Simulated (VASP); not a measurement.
VASP runs on InSe (space group C2/m) share one base input (PBEsol GGA, plane waves, VASP's PBE PAW potentials (set 64)) and change the settings named in each case.

KPOINTS:
```
Automatic mesh
0
Gamma
 5 5 4
```

File POSCAR:
```
InSe
1
    5.8263950000    -2.0546500000     0.0000000000
    5.8263950000     2.0546500000     0.0000000000
   -1.7232320000     0.0000000000     4.7713520000
In Se
2 2
Direct
  0.1118000000   0.1118000000   0.9531600000
  0.8882000000   0.8882000000   0.0468400000
  0.3390700000   0.3390700000   0.3310400000
  0.6609300000   0.6609300000   0.6689600000
```

**INCAR**
```
LMAXMIX = 4
LASPH = .True.   ! aspherical one-centre terms
ISMEAR = 0
ENCUT = 300   ! plane-wave cut-off (eV)
LWAVE = .False.
NELM = 100
ALGO = Normal
PREC = Accurate
ISIF = 2   ! forces and stress, cell fixed
LREAL = .False.   ! projection in real space or not
GGA = PS   ! PBEsol
EDIFF = 1E-6   ! SCF stop (eV)
SYSTEM = InSe
SIGMA = 0.01   ! width (eV)
LCHARG = .False.
```

POTCAR, in this order: In_d Se (PBE.64 set). Program: vasp_std.

| change | E(σ→0) (eV/atom) | pressure (GPa) | largest force (eV/Å) |
|---|---|---|---|
| base run | -3.8736 | -1.31 | 0.079 |
| GGA removed, POTCAR In_d Se (LDA.64 set) | -4.1315 | -2.89 | 0.071 |
| GGA_COMPAT = .FALSE., LNONCOLLINEAR = .TRUE., LSORBIT = .TRUE., MAGMOM = 0.0 0.0 0.0 0.0 0.0 0.0 0.0 0.0 0.0 0.0 0.0 0.0, program vasp_ncl | -3.9009 | ? | ? |
| KPOINTS 3×3×3 Γ-centred mesh | -3.8524 | -1.08 | 0.061 |

What belongs in the gaps?

- GGA_COMPAT = .FALSE., LNONCOLLINEAR = .TRUE., LSORBIT = .TRUE., MAGMOM = 0.0 0.0 0.0 0.0 0.0 0.0 0.0 0.0 0.0 0.0 0.0 0.0, program vasp_ncl, pressure (GPa): -1.33
- GGA_COMPAT = .FALSE., LNONCOLLINEAR = .TRUE., LSORBIT = .TRUE., MAGMOM = 0.0 0.0 0.0 0.0 0.0 0.0 0.0 0.0 0.0 0.0 0.0 0.0, program vasp_ncl, largest force (eV/Å): 0.076

Energies of different potentials or functionals have different zeros.  Unless said otherwise, spin-orbit coupling is left out, though it shifts the bands of the heavy elements here. At 300 eV the pressure can carry a Pulay error.

Left out are runs that ran out of time, are held back, or changed the cell or the kind of run, fixed moments of cells without a moment, rows past the twelfth, gaps on odd meshes, pressures of charged cells and columns that move by less than the noise.

The structure comes from a computed database's InSe entry; how it stands against other phases isn't given here. The cell was not relaxed at this level, forces remain on its atoms.
